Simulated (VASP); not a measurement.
Method: PBEsol GGA, VASP's PBE PAW potentials (set 64) (plane waves; VASP 6.6.1).

VASP ran on this input.

File POSCAR:
```
Mg3Sb2
1.0
  2.2790155326  -3.9473708522   0.0000000000
  2.2790155326   3.9473708522   0.0000000000
  0.0000000000   0.0000000000   7.1789975693
Mg Sb
3 2
Cart
  0.0000000000   0.0000000000   7.1789975693
  2.2790155326   1.3157929156   4.5437758373
  2.2790155326  -1.3157929156   2.6352217320
  2.2790155326   1.3157929156   1.6072921996
  2.2790155326  -1.3157929156   5.5717053697
```

### INCAR
```
SYSTEM = Mg3Sb2
PREC = Accurate
ENCUT = 500
EDIFF = 1E-6
NELM = 100
ALGO = Normal
LREAL = .FALSE.
LASPH = .TRUE.
ISMEAR = 0
SIGMA = 0.05
GGA = PS
LMAXMIX = 4
LWAVE = .FALSE.
LCHARG = .FALSE.
IBRION = 2
ISIF = 3
NSW = 40
EDIFFG = -0.02
```

KPOINTS:
```
kpoints
0
G
 6 6 3
```

POTCAR, in this order: Mg Sb (PBE.64 set). Program: vasp_std.

Output of the run:

OSZICAR:
```
       N       E                     dE             d eps       ncg     rms          rms(c)
DAV:   1     0.484257997558E+02    0.48426E+02   -0.51467E+03   408   0.987E+02
DAV:   2    -0.126715964669E+02   -0.61097E+02   -0.56556E+02   504   0.133E+02
DAV:   3    -0.167020322580E+02   -0.40304E+01   -0.39178E+01   520   0.376E+01
DAV:   4    -0.167699388845E+02   -0.67907E-01   -0.67843E-01   488   0.546E+00
DAV:   5    -0.167709915249E+02   -0.10526E-02   -0.10526E-02   500   0.824E-01    0.431E+00
DAV:   6    -0.162531583850E+02    0.51783E+00   -0.69038E-01   436   0.380E+00    0.263E+00
DAV:   7    -0.161344795188E+02    0.11868E+00   -0.46006E-01   492   0.318E+00    0.102E+00
DAV:   8    -0.161306954007E+02    0.37841E-02   -0.20399E-02   460   0.903E-01    0.464E-02
DAV:   9    -0.161306487906E+02    0.46610E-04   -0.66616E-04   496   0.191E-01    0.316E-02
DAV:  10    -0.161306620416E+02   -0.13251E-04   -0.58002E-05   472   0.515E-02    0.104E-02
DAV:  11    -0.161306664217E+02   -0.43800E-05   -0.85109E-06   468   0.182E-02    0.464E-03
DAV:  12    -0.161306662870E+02    0.13467E-06   -0.25401E-06   400   0.872E-03
   1 F= -.16130666E+02 E0= -.16130637E+02  d E =-.161307E+02
```

OUTCAR:
```
------------------------ aborting loop because EDIFF is reached ----------------------------------------
  FORCE on cell =-STRESS in cart. coord.  units (eV):
  Direction    XX          YY          ZZ          XY          YZ          ZX
  --------------------------------------------------------------------------------------
  Total       -0.0521931     -0.0521931      0.0442350      0.0000000     -0.0000000      0.0000000
  in kB       -0.6474029     -0.6474030      0.5486901      0.0000000     -0.0000000      0.0000000
  external PRESSURE =      -0.2487053 kB  Pullay stress =       0.0000000 kB
  volume of cell :      129.17
      direct lattice vectors                 reciprocal lattice vectors
     2.279015533 -3.947370852  0.000000000     0.219392976 -0.126666589  0.000000000
     2.279015533  3.947370852  0.000000000     0.219392976  0.126666589  0.000000000
     0.000000000  0.000000000  7.178997569     0.000000000  0.000000000  0.139295214
 POSITION                                       TOTAL-FORCE (eV/Angst)
 -----------------------------------------------------------------------------------
      0.00000      0.00000      0.00000         0.000000      0.000000      0.000000
      2.27902      1.31579      4.54378         0.000000     -0.000000     -0.006265
      2.27902     -1.31579      2.63522        -0.000000      0.000000      0.006265
      2.27902      1.31579      1.60729        -0.000000      0.000000      0.008010
      2.27902     -1.31579      5.57171         0.000000     -0.000000     -0.008010
 -----------------------------------------------------------------------------------
    total drift:                                0.000000      0.000000      0.000000
  FREE ENERGIE OF THE ION-ELECTRON SYSTEM (eV)
  ---------------------------------------------------
  free  energy   TOTEN  =       -16.1306662870 eV

  energy  without entropy=      -16.1306084720  energy(sigma->0) =      -16.13063738

 reached required accuracy - stopping structural energy minimisation
```
(Selected blocks of OUTCAR.)

The compound is Mg3Sb2 in the a-la2o3 structure. It was relaxed first.
